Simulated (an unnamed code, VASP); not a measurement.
# Cross-check of Al5In4Ga7P16 (random zinc-blende (Al, Ga, In)P solid solution) between VASP and the unnamed code

Wanted: the spread between two codes on one cell, functional and k mesh. Of the first pair: The structure shown is the start of the unnamed-code relaxation below; VASP solves that cell, so the two are compared at the walk's first step.

Main program and level: unnamed code; plane waves, with VASP 6.6.1 beside it; PBE.

## (1) The structure

The cell holds 64 atoms: 14 Ga, 32 P, 8 In and 10 Al. Its edges and angles: a = 10.872 Å, b = 10.857 Å, c = 10.849 Å, α = 90.0°, β = 90.0°, γ = 90.0°. Zinc-blende lattice (a = 5.565 A, the mean of the end members), 2 x 2 x 2 cells, metal sites filled at random with 10 Al, 14 Ga, 8 In; (so at first; earlier steps may have moved the atoms), displaced by a Gaussian of 0.02 A.

## (2) the unnamed code: relaxation, PBE

The unnamed code runs on its PAW soft_1 files.

The two programs are compared at the cell with which this relaxation starts, whose forces are those of its first step.

input.yaml reads:

```yaml
crystal:
  lattice:
    - [10.8722, 0.00249, -9.0e-05]
    - [0.00249, 10.85737, -0.00272]
    - [-9.0e-05, -0.00272, 10.84926]
  atoms:
    - { symbol: Ga, position: [0.99264, 0.99723, 0.00067] }
    - { symbol: P, position: [0.12274, 0.11008, 0.1259] }
    - { symbol: In, position: [0.99569, 0.24995, 0.25073] }
    - { symbol: P, position: [0.12391, 0.38741, 0.37679] }
    - { symbol: Al, position: [0.24993, 0.99812, 0.25113] }
    - { symbol: P, position: [0.38179, 0.11795, 0.36764] }
    - { symbol: In, position: [0.25169, 0.24994, 0.00261] }
    - { symbol: P, position: [0.38287, 0.38355, 0.13301] }
    - { symbol: Ga, position: [0.99685, 0.9981, 0.50085] }
    - { symbol: P, position: [0.11056, 0.12661, 0.62509] }
    - { symbol: Ga, position: [0.99017, 0.25022, 0.75034] }
    - { symbol: P, position: [0.1099, 0.37472, 0.87529] }
    - { symbol: In, position: [0.25042, 0.99761, 0.74815] }
    - { symbol: P, position: [0.39051, 0.12607, 0.87286] }
    - { symbol: In, position: [0.25186, 0.24874, 0.49882] }
    - { symbol: P, position: [0.38968, 0.37111, 0.62758] }
    - { symbol: Al, position: [0.99327, 0.50126, 0.99929] }
    - { symbol: P, position: [0.11775, 0.61641, 0.13055] }
    - { symbol: Ga, position: [0.99929, 0.74886, 0.25022] }
    - { symbol: P, position: [0.12448, 0.8752, 0.37487] }
    - { symbol: Ga, position: [0.24984, 0.50166, 0.25314] }
    - { symbol: P, position: [0.36941, 0.61846, 0.38338] }
    - { symbol: In, position: [0.24798, 0.74948, 0.00248] }
    - { symbol: P, position: [0.376, 0.88949, 0.1232] }
    - { symbol: Al, position: [0.99709, 0.50286, 0.49991] }
    - { symbol: P, position: [0.1156, 0.63367, 0.61944] }
    - { symbol: Ga, position: [0.99458, 0.75057, 0.75029] }
    - { symbol: P, position: [0.11028, 0.87348, 0.87545] }
    - { symbol: In, position: [0.24946, 0.50192, 0.74847] }
    - { symbol: P, position: [0.38955, 0.62535, 0.87753] }
    - { symbol: Ga, position: [0.2475, 0.74994, 0.49881] }
    - { symbol: P, position: [0.38362, 0.86678, 0.61688] }
    - { symbol: Ga, position: [0.50703, 0.00259, 0.99945] }
    - { symbol: P, position: [0.62796, 0.12713, 0.12453] }
    - { symbol: Ga, position: [0.50424, 0.25047, 0.25031] }
    - { symbol: P, position: [0.62765, 0.37453, 0.37535] }
    - { symbol: Ga, position: [0.7499, 0.00191, 0.24873] }
    - { symbol: P, position: [0.86668, 0.11902, 0.3827] }
    - { symbol: Ga, position: [0.74794, 0.25013, 0.99849] }
    - { symbol: P, position: [0.86669, 0.37916, 0.11697] }
    - { symbol: Al, position: [0.5021, 0.0015, 0.49954] }
    - { symbol: P, position: [0.62641, 0.12367, 0.62559] }
    - { symbol: Al, position: [0.50951, 0.24917, 0.75051] }
    - { symbol: P, position: [0.62695, 0.37402, 0.87533] }
    - { symbol: Al, position: [0.74949, 0.00188, 0.75258] }
    - { symbol: P, position: [0.87096, 0.12506, 0.87728] }
    - { symbol: Al, position: [0.748, 0.24943, 0.50233] }
    - { symbol: P, position: [0.872, 0.37695, 0.62322] }
    - { symbol: Al, position: [0.50632, 0.49828, 0.00075] }
    - { symbol: P, position: [0.63212, 0.62008, 0.11923] }
    - { symbol: In, position: [0.49938, 0.74972, 0.25041] }
    - { symbol: P, position: [0.62648, 0.88728, 0.37526] }
    - { symbol: Ga, position: [0.74969, 0.49796, 0.24733] }
    - { symbol: P, position: [0.87824, 0.61841, 0.3681] }
    - { symbol: Ga, position: [0.75156, 0.74948, 0.9982] }
    - { symbol: P, position: [0.87238, 0.87331, 0.1265] }
    - { symbol: Ga, position: [0.50212, 0.49657, 0.50088] }
    - { symbol: P, position: [0.62053, 0.61678, 0.63196] }
    - { symbol: Al, position: [0.50416, 0.74913, 0.75016] }
    - { symbol: P, position: [0.62727, 0.87482, 0.87443] }
    - { symbol: Al, position: [0.74955, 0.4977, 0.75176] }
    - { symbol: P, position: [0.87315, 0.62477, 0.87289] }
    - { symbol: In, position: [0.75108, 0.74938, 0.50259] }
    - { symbol: P, position: [0.8784, 0.88205, 0.63352] }
kpoints:
  mp_grid: { grid: [1, 1, 1] }
hamiltonian:
  xc: pbe
  pseudopotentials: { kind: paw, paw: { folder: soft_1 } }
scf:
  occupations: { method: fixed }
output:
  forces: true
  eigenvalues: true
  stress: true
relax:
  f_tol: 0.05
  max_steps: 70
```

Run with:

```sh
$ dft run input.yaml --threads 4 --pin off --max-ram 8192MiB --backend cpu --events-out ev --progress --plain --runs-dir out
```

Numbers of over 12 decimals in the logs are rounded to 6 here.

What it wrote:

```text
Warning: output.stress: scf.convergence.dr2_threshold = 1e-7 eV (the SCF's general default) is looser than the 6.4e-9 eV advised for a printed stress (1e-10 eV for each atom of the cell: 64). What an SCF threshold leaves in a stress goes as its square root, and in the free energy as the threshold itself, and one threshold admits the most on a small cell: [figures from the program's tests cut] Every solve of this run  [...]
Engine: dft, aarch64-unknown-linux-gnu
Pseudopotentials: kind: paw
Pseudopotential: Ga, paw, valence charge 13, recommended cutoff 420 eV (normal), soft_1/Ga.paw
Pseudopotential: P, paw, valence charge 5, recommended cutoff 420 eV (normal), soft_1/P.paw
Pseudopotential: In, paw, valence charge 13, recommended cutoff 420 eV (normal), soft_1/In.paw
Pseudopotential: Al, paw, valence charge 3, recommended cutoff 420 eV (normal), soft_1/Al.paw
Functional definition: PBE
  parameter kappa = 0.804
  parameter beta = 0.066725
  exchange = pbe_x(kappa = kappa, mu = beta*pi^2/3)
  correlation = pbe_c(beta = beta)
Crystal: 64 atoms, lattice volume = 1280.684 Å³
Basis set: ecut = 420 eV, 25105 PW (Γ), exchange–correlation on 150×150×150 points (8 copies of the dense FFT grid, shifted against one another)
Bands: 302, of which v1, the nominal top of the filled ones, is band 238 counted from 1 (237 counted from 0)
Symmetry: 1 space group operations
Space group: P1 (ITA 1), of the structure as read, at distance tolerance 1.1e-4 Å
k-points: 1
Non-local potential: Ga, projectors of the file, l = 0: 2, l = 1: 2, l = 2: 3, l = 3: 1
Non-local potential: P, projectors of the file, l = 0: 2, l = 1: 2, l = 2: 1
Non-local potential: In, projectors of the file, l = 0: 2, l = 1: 2, l = 2: 2, l = 3: 1
Non-local potential: Al, projectors of the file, l = 0: 2, l = 1: 2, l = 2: 1
PAW form: soft (Blöchl's): semilocal exchange-correlation on the pseudo side does not see the compensation charge
PAW one-centre angular grid: Ga, 590 points (default); XC on 64 Gauss nodes
PAW one-centre angular grid: P, 110 points (default); XC on 64 Gauss nodes
PAW one-centre angular grid: In, 590 points (default); XC on 64 Gauss nodes
PAW one-centre angular grid: Al, 110 points (default); XC on 64 Gauss nodes
Initial density: superposition of atomic densities (chi_scale 0.1, normalization cell, long waves kept (reshape's long-wave potential 0.06 eV rms))
Initial wavefunctions: pseudopotential atomic-orbital guess
Functional: x = pbe(κ = 0.804, μ = 0.219515), c = pbe(β = 0.066725)
SCF iter   1: F=—  HF=-127330.514519 eV  |F-HF|=—  |Δ(HF+E_count)|=         —  Δρ=4.79e-2  dr2=3.22e1  ethr=3.10e-3  ⟨swp⟩=6.0  Hψ=1084  notcnv=0  defer=61
preconditioner: auto → Resta (q_TF=auto, 2.313 Å⁻¹)  ε∞=4.0  [insulator: Δε(μ)=1.921 eV  Ē_g=13.066 eV  n_scr=252 (ndim 8)  ℏωp=22.6 eV  f_vac=0.000  ε∞_Penn≈4.0]
SCF iter   2: F=—  HF=-127323.445453 eV  |F-HF|=—  |Δ(HF+E_count)|=    7.07e0  Δρ=2.68e-2  dr2=8.39e0  ethr=3.10e-3  ⟨swp⟩=3.0  Hψ=450  notcnv=0  defer=61
SCF iter   3: F=—  HF=-127322.013611 eV  |F-HF|=—  |Δ(HF+E_count)|=    1.43e0  Δρ=5.32e-3  dr2=3.61e-1  ethr=1.76e-3  ⟨swp⟩=2.0  Hψ=373  notcnv=0  defer=61
SCF iter   4: F=—  HF=-127321.941927 eV  |F-HF|=—  |Δ(HF+E_count)|=   7.17e-2  Δρ=2.59e-3  dr2=9.50e-2  ethr=7.58e-5  ⟨swp⟩=3.0  Hψ=485  notcnv=0  defer=62
SCF iter   5: F=—  HF=-127321.928906 eV  |F-HF|=—  |Δ(HF+E_count)|=   1.30e-2  Δρ=8.84e-4  dr2=1.20e-2  ethr=2.00e-5  ⟨swp⟩=2.0  Hψ=483  notcnv=0  defer=62
SCF iter   6: F=—  HF=-127321.944301 eV  |F-HF|=—  |Δ(HF+E_count)|=   1.54e-2  Δρ=3.11e-4  dr2=1.30e-3  ethr=2.51e-6  ⟨swp⟩=2.0  Hψ=472  notcnv=0  defer=62
SCF iter   7: F=—  HF=-127321.945512 eV  |F-HF|=—  |Δ(HF+E_count)|=   1.21e-3  Δρ=4.99e-5  dr2=3.28e-5  ethr=2.72e-7  ⟨swp⟩=2.0  Hψ=416  notcnv=0  defer=62
SCF iter   8: F=-127321.945581 eV  HF=-127321.945582 eV  |F-HF|=4.86e-7  |Δ(HF+E_count)|=   6.92e-5  Δρ=1.79e-5  dr2=6.83e-6  ethr=6.90e-9  ⟨swp⟩=27.0  Hψ=2492  notcnv=0
SCF 1 converged in 8 iterations: F = -127321.945581 eV  dr2 = 6.83e-6
[...]
atom  60  P     -0.00617827     0.00342582     0.01478936
  atom  61  Al     0.00277311     0.00199823     0.01377715
  atom  62  P      0.01086020     0.01632682    -0.01960570
  atom  63  In    -0.00985388     0.01238819     0.00186915
  atom  64  P     -0.00610470     0.00056740    -0.00658413
  max |Σ_I F_I| component: 1.15e-5 eV/Å
--- Stress (GPa, compression-positive) ---
        9.897044       0.029160      -0.021027
        0.029166       9.863228      -0.016278
       -0.021025      -0.016285       9.906847
  P = ⅓ Tr σ = 9.8890 GPa (98.890 kbar)
--- Band table (eV) ---
  k-point 0: bands = [... 234 lower, 6.6957, 7.3559, 7.3798, 7.4229, 8.8170, 8.8601, 8.8692, 9.1259, ... 60 higher]
--- Relaxed structure (2 steps of the walk, 2 accepted, 0 SCFs on fresh bases) ---
  F+E_penalty+E_count = -127321.96912590 eV   max|allowed force component| = 3.710e-2 eV/Å
  atoms:
    - { symbol: Ga, position: [0.991611, 0.997228, 0.000698741] }
    - { symbol: P, position: [0.122332, 0.109123, 0.125555] }
    - { symbol: In, position: [0.995627, 0.250062, 0.250825] }
    - { symbol: P, position: [0.123864, 0.388233, 0.377117] }
    - { symbol: Al, position: [0.249578, 0.997859, 0.251673] }
    - { symbol: P, position: [0.382606, 0.117677, 0.366520] }
    - { symbol: In, position: [0.251987, 0.250448, 0.00294157] }
    - { symbol: P, position: [0.383339, 0.384099, 0.133995] }
    - { symbol: Ga, position: [0.997187, 0.997428, 0.500169] }
    - { symbol: P, position: [0.109546, 0.126452, 0.625194] }
    - { symbol: Ga, position: [0.989345, 0.249971, 0.750297] }
    - { symbol: P, position: [0.109101, 0.374403, 0.875045] }
    - { symbol: In, position: [0.250954, 0.997335, 0.747942] }
    - { symbol: P, position: [0.391334, 0.125890, 0.872963] }
    - { symbol: In, position: [0.252211, 0.248048, 0.498708] }
    - { symbol: P, position: [0.390507, 0.371315, 0.627620] }
    - { symbol: Al, position: [0.993220, 0.501770, 0.999176] }
    - { symbol: P, position: [0.117126, 0.615751, 0.131363] }
    - { symbol: Ga, position: [0.999353, 0.749393, 0.250196] }
    - { symbol: P, position: [0.124112, 0.875033, 0.374746] }
    - { symbol: Ga, position: [0.250158, 0.501926, 0.253086] }
    - { symbol: P, position: [0.369105, 0.618157, 0.384261] }
    - { symbol: In, position: [0.247741, 0.749058, 0.00284646] }
    - { symbol: P, position: [0.376460, 0.890716, 0.122714] }
    - { symbol: Al, position: [0.996535, 0.502994, 0.500550] }
    - { symbol: P, position: [0.114988, 0.634521, 0.619119] }
    - { symbol: Ga, position: [0.994179, 0.750392, 0.750327] }
    - { symbol: P, position: [0.109463, 0.873789, 0.875558] }
    - { symbol: In, position: [0.248886, 0.502190, 0.748069] }
    - { symbol: P, position: [0.390244, 0.625218, 0.877626] }
    - { symbol: Ga, position: [0.247092, 0.750233, 0.498583] }
    - { symbol: P, position: [0.383917, 0.866084, 0.616017078807] }
    - { symbol: Ga, position: [0.508288, 0.00269289, 0.999490] }
    - { symbol: P, position: [0.628237, 0.127301, 0.124904] }
    - { symbol: Ga, position: [0.504724, 0.250612, 0.250221] }
    - { symbol: P, position: [0.627767, 0.374683, 0.375081] }
    - { symbol: Ga, position: [0.750411, 0.00194651, 0.247916] }
    - { symbol: P, position: [0.866390, 0.118309, 0.383114] }
    - { symbol: Ga, position: [0.747847, 0.249862, 0.998610] }
    - { symbol: P, position: [0.866293, 0.379574, 0.116611] }
    - { symbol: Al, position: [0.501736, 0.0018693, 0.499846] }
    - { symbol: P, position: [0.626638, 0.123265, 0.625238] }
    - { symbol: Al, position: [0.510331, 0.249156, 0.750480] }
    - { symbol: P, position: [0.627178, 0.374175, 0.875706] }
    - { symbol: Al, position: [0.749155, 0.00209339, 0.752927] }
    - { symbol: P, position: [0.870903, 0.125059, 0.877642] }
    - { symbol: Al, position: [0.747880, 0.249691, 0.502219] }
    - { symbol: P, position: [0.871974, 0.376929, 0.623073] }
    - { symbol: Al, position: [0.506384, 0.497864, 0.00108152] }
    - { symbol: P, position: [0.632717, 0.620157, 0.118912] }
    - { symbol: In, position: [0.498856, 0.748901, 0.250343] }
    - { symbol: P, position: [0.626563, 0.887957, 0.374895] }
    - { symbol: Ga, position: [0.749359, 0.497893, 0.247624] }
    - { symbol: P, position: [0.878467, 0.618185, 0.367328] }
    - { symbol: Ga, position: [0.751837, 0.749807, 0.998162] }
    - { symbol: P, position: [0.872375, 0.872919, 0.126777] }
    - { symbol: Ga, position: [0.502487, 0.496631, 0.500056] }
    - { symbol: P, position: [0.619956, 0.616027, 0.632237] }
    - { symbol: Al, position: [0.504356, 0.749740, 0.750102] }
    - { symbol: P, position: [0.627458, 0.874676, 0.874709] }
    - { symbol: Al, position: [0.749854, 0.497525, 0.751926] }
    - { symbol: P, position: [0.872955, 0.625030, 0.872801] }
    - { symbol: In, position: [0.751128, 0.748966, 0.502862] }
    - { symbol: P, position: [0.878638, 0.882848, 0.633857] }
```

Wall time 25 s (4 threads of Arm Neoverse V2, shared host); peak memory 1.5 GiB.

## (3) VASP: single point, PBE, start cell, pair 1

The same cell, functional and mesh now go to VASP, with its own data sets.

Lines of VASP's logs that name or quote its potential files are left out.

INCAR reads:

```
SYSTEM = Al5In4Ga7P16
PREC = Accurate
ENCUT = 400
EDIFF = 1E-06
NELM = 120
ISMEAR = 0
SIGMA = 0.01
LREAL = Auto
ALGO = Normal
GGA = PE
NBANDS = 288
LORBIT = 11
LWAVE = .FALSE.
LCHARG = .FALSE.
ISIF = 2
LASPH = .TRUE.
GGA_COMPAT = .FALSE.
EFERMI = MIDGAP
NCORE = 2
```

POSCAR reads:

```
Al5In4Ga7P16
1.0
   10.8722000000      0.0024900000     -0.0000900000
    0.0024900000     10.8573700000     -0.0027200000
   -0.0000900000     -0.0027200000     10.8492600000
Ga P In Al
14 32 8 10
Direct
    0.9926433426      0.9972332295      0.0006730240
    0.9968506648      0.9981036054      0.5008456391
    0.9901716739      0.2502240788      0.7503433160
    0.9992878947      0.7488638941      0.2502223051
    0.2498366162      0.5016561514      0.2531404898
    0.9945823841      0.7505744290      0.7502936675
    0.2475007405      0.7499367247      0.4988139378
    0.5070255784      0.0025932616      0.9994462927
    0.5042400676      0.2504681426      0.2503144597
    0.7498958478      0.0019073969      0.2487333402
    0.7479412667      0.2501299589      0.9984872395
    0.7496902509      0.4979572403      0.2473276441
    0.7515611966      0.7494765040      0.9981976851
    0.5021162807      0.4965670442      0.5008817056
    0.1227384744      0.1100760890      0.1258989510
    0.1239095370      0.3874065568      0.3767874397
    0.3817938768      0.1179520752      0.3676430642
    0.3828716304      0.3835467007      0.1330116253
    0.1105609725      0.1266075436      0.6250891142
    0.1098991663      0.3747230807      0.8752881890
    0.3905064881      0.1260712140      0.8728593526
    0.3896757259      0.3711061442      0.6275768559
    0.1177477323      0.6164072799      0.1305515054
    0.1244784387      0.8752036361      0.3748727339
    0.3694095533      0.6184575980      0.3833824106
    0.3760045127      0.8894878648      0.1232022504
    0.1155955473      0.6336706805      0.6194370849
    0.1102816194      0.8734810201      0.8754501039
    0.3895459856      0.6253463692      0.8775286058
    0.3836203568      0.8667773779      0.6168800601
    0.6279588914      0.1271279430      0.1245340516
    0.6276467680      0.3745343590      0.3753505052
    0.8666818192      0.1190235668      0.3826990731
    0.8666936244      0.3791581280      0.1169673611
    0.6264094077      0.1236710038      0.6255903870
    0.6269519931      0.3740242605      0.8753291719
    0.8709614942      0.1250595220      0.8772781322
    0.8719962359      0.3769535251      0.6232225786
    0.6321229124      0.6200811353      0.1192287319
    0.6264807894      0.8872830864      0.3752578326
    0.8782392972      0.6184107595      0.3681044715
    0.8723843232      0.8733120312      0.1265020769
    0.6205295251      0.6167767905      0.6319632381
    0.6272695870      0.8748174330      0.8744316163
    0.8731464536      0.6247737820      0.8728869958
    0.8784018610      0.8820493308      0.6335158555
    0.9956862631      0.2499502859      0.2507331815
    0.2516857569      0.2499390182      0.0026087020
    0.2504169613      0.9976091282      0.7481465127
    0.2518556997      0.2487370019      0.4988173600
    0.2479842181      0.7494806987      0.0024758284
    0.2494635479      0.5019184835      0.7484738747
    0.4993796769      0.7497246262      0.2504119355
    0.7510788319      0.7493800849      0.5025878181
    0.2499344458      0.9981202379      0.2511265636
    0.9932710770      0.5012581152      0.9992896121
    0.9970928479      0.5028636765      0.4999103651
    0.5021008829      0.0015020691      0.4995409157
    0.5095056293      0.2491738542      0.7505141925
    0.7494861259      0.0018771403      0.7525833614
    0.7480017053      0.2494253970      0.5023334087
    0.5063243265      0.4982828515      0.0007466775
    0.5041575928      0.7491303219      0.7501601961
    0.7495473219      0.4976968096      0.7517582945
```

KPOINTS reads:

```
Automatic mesh
0
Gamma
1 1 1
0 0 0
```

The projector-augmented-wave data sets are Ga_d, P, In_d and Al (PBE family, release 64).

Run with:

```sh
$ mpirun -np 8 vasp_gam
```

What it wrote:

```text
[banner, memory and clock lines left out]
running    8 mpi-ranks, on    1 nodes
[...]
LDA part: xc-table for (Slater+PW92), standard interpolation
 POSCAR, INCAR and KPOINTS ok, starting setup
[...]
entering main loop
       N       E                     dE             d eps       ncg     rms          rms(c)
DAV:   1     0.728517583280E+04    0.72852E+04   -0.16308E+05   600   0.206E+03
DAV:   2     0.168956660062E+04   -0.55956E+04   -0.53844E+04   584   0.614E+02
DAV:   3    -0.166037926270E+02   -0.17062E+04   -0.15610E+04   728   0.252E+02
DAV:   4    -0.279301588351E+03   -0.26270E+03   -0.25124E+03   704   0.968E+01
[...]
DAV:  26    -0.289826899388E+03    0.14424E-05   -0.17665E-05   664   0.332E-02    0.302E-02
DAV:  27    -0.289826898207E+03    0.11818E-05   -0.23807E-06   408   0.218E-02    0.184E-02
DAV:  28    -0.289826898447E+03   -0.24038E-06   -0.95633E-06   768   0.349E-02
   1 F= -.28982690E+03 E0= -.28982690E+03  d E =0.000000E+00
```

From OUTCAR (step 3):

```text
  Total       78.0316270     77.7687983     77.9613053      0.1398896     -0.1049065     -0.0966782
  in kB       97.6200682     97.2912611     97.5320934      0.1750064     -0.1312414     -0.1209476
  external PRESSURE =      97.4811409 kB  Pullay stress =       0.0000000 kB

 POSITION                                       TOTAL-FORCE (eV/Angst)
 -----------------------------------------------------------------------------------
     10.79470     10.82980      0.00450        -0.059865      0.060606     -0.019980
     10.84040     10.83790      5.43100         0.063858     -0.084708     -0.110992
     10.76590      2.71720      8.13990        -0.024988     -0.019398     -0.004580
     10.86630      8.13250      2.71260         0.015433      0.110073     -0.004662
      2.71750      5.44660      2.74500         0.055697      0.010470     -0.108739
     10.81510      8.14970      8.13800        -0.003353     -0.112448     -0.004649
      2.69270      8.14160      5.40970        -0.006418      0.039258      0.002517
      5.51240      0.02670     10.84320         0.069085     -0.055389      0.015664
      5.48280      2.72000      2.71500        -0.000685     -0.016547      0.000312
      8.15300      0.02190      2.69850         0.053332      0.011265     -0.127621
      8.13230      2.71490     10.83210        -0.012680     -0.055432     -0.003969
      8.15200      5.40770      2.68190        -0.051636     -0.018222      0.105674
      8.17290      8.13650     10.82760         0.006658      0.041121     -0.004390
      5.46030      5.39130      5.43280         0.033559      0.057487     -0.118759
[...]
-----------------------------------------------------------------------------------
    total drift:                               -0.001795      0.001047     -0.005695

  FREE ENERGIE OF THE ION-ELECTRON SYSTEM (eV)
  ---------------------------------------------------
  free  energy   TOTEN  =      -289.8268984469 eV

  energy  without entropy=     -289.8268984469  energy(sigma->0) =     -289.82689845

[... 2 further parts left out ...]
```

The run ends at a pressure of 9.75 GPa, with forces up to 0.19 eV/Å.

(Continued in part 2 of 3.)

[Lines on the potential files, build, host, timing and source positions are cut from VASP's logs without a mark.]

[Logs are printed without paths, hosts, clocks, repeated set-up lines and the standing remarks that a program may print on its own settings, such as how far it seeks lower states.]

[Hosts, paths, dates, database ids (printed as entryN), source tags and the programs' standing remarks are cut or masked in the printed files.]

[VASP runs that did not converge can be left out without a line of their own.]
